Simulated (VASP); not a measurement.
These are PBE GGA, VASP's PBE PAW potentials (set 64) (plane waves; VASP 6.6.1) values and carry that method's errors.

The input files of a VASP run:

**INCAR**
```
! general
SYSTEM = Be2C
PREC   = Accurate
ENCUT  = 400
LREAL  = .False.
LASPH  = .True.

! electronic loop
EDIFF  = 1E-04
NELM   = 100
ALGO   = Normal

! smearing
ISMEAR = -1
SIGMA  = 0.01

! functional
GGA    = PE

! ions
ISIF   = 2

! output
LWAVE  = .False.
LCHARG = .False.
```

### POSCAR
```
Be2C
3.057890
  0.0000000000   0.7071068613   0.7071068613
  0.7071068613   0.0000000000   0.7071068613
  0.7071068613   0.7071068613   0.0000000000
Be C
2 1
Direct
  0.7500000000   0.7500000000   0.7500000000
  0.2500000000   0.2500000000   0.2500000000
  0.0000000000   0.0000000000   0.0000000000
```

### KPOINTS
```
Automatic mesh
0
Gamma
9 9 9
0.5 0.5 0.5
```

POTCAR, in this order: Be C (PBE.64 set). Program: vasp_std.

The run wrote:

### OSZICAR
```
       N       E                     dE             d eps       ncg     rms          rms(c)
DAV:   1     0.556324832049E+00    0.55632E+00   -0.34901E+03  1392   0.737E+02
DAV:   2    -0.182745757596E+02   -0.18831E+02   -0.17792E+02  2144   0.110E+02
DAV:   3    -0.185545069243E+02   -0.27993E+00   -0.27993E+00  1672   0.145E+01
DAV:   4    -0.185557194106E+02   -0.12125E-02   -0.12125E-02  2176   0.908E-01
DAV:   5    -0.185557197609E+02   -0.35029E-06   -0.35029E-06  1640   0.126E-02    0.534E+00
DAV:   6    -0.175247784440E+02    0.10309E+01   -0.40454E+00  1440   0.113E+01    0.219E+00
DAV:   7    -0.174669174479E+02    0.57861E-01   -0.15876E-01  2144   0.320E+00    0.127E+00
DAV:   8    -0.174575939134E+02    0.93235E-02   -0.99034E-03  1384   0.145E+00    0.150E-01
DAV:   9    -0.174576299680E+02   -0.36055E-04   -0.54804E-05  2112   0.697E-02
   1 F= -.17457630E+02 E0= -.17457630E+02  d E =-.174750E-11
```

File OUTCAR:
```
------------------------ aborting loop because EDIFF is reached ----------------------------------------
  FORCE on cell =-STRESS in cart. coord.  units (eV):
  Direction    XX          YY          ZZ          XY          YZ          ZX
  --------------------------------------------------------------------------------------
  Total       -0.0308903     -0.0308903     -0.0308903      0.0000000      0.0000000     -0.0000000
  in kB       -2.4478352     -2.4478352     -2.4478352      0.0000000      0.0000000     -0.0000000
  external PRESSURE =      -2.4478352 kB  Pullay stress =       0.0000000 kB
  volume of cell :       20.22
      direct lattice vectors                 reciprocal lattice vectors
     0.000000000  2.162255000  2.162255000    -0.231240071  0.231240071  0.231240071
     2.162255000  0.000000000  2.162255000     0.231240071 -0.231240071  0.231240071
     2.162255000  2.162255000  0.000000000     0.231240071  0.231240071 -0.231240071
  FREE ENERGIE OF THE ION-ELECTRON SYSTEM (eV)
  ---------------------------------------------------
  free  energy   TOTEN  =       -17.4576299680 eV

  energy  without entropy=      -17.4576299680  energy(sigma->0) =      -17.45762997
```
(Selected blocks of OUTCAR.)

At this cut-off the stress carries a Pulay error, which pulls relaxed volumes low.

The structure comes from a computed database's Be2C entry; how it stands against other phases isn't given here. The cell was not relaxed at this level. The run is one of a series of settings (EDIFF = 1E-04 against the base run), some of them coarse on purpose.
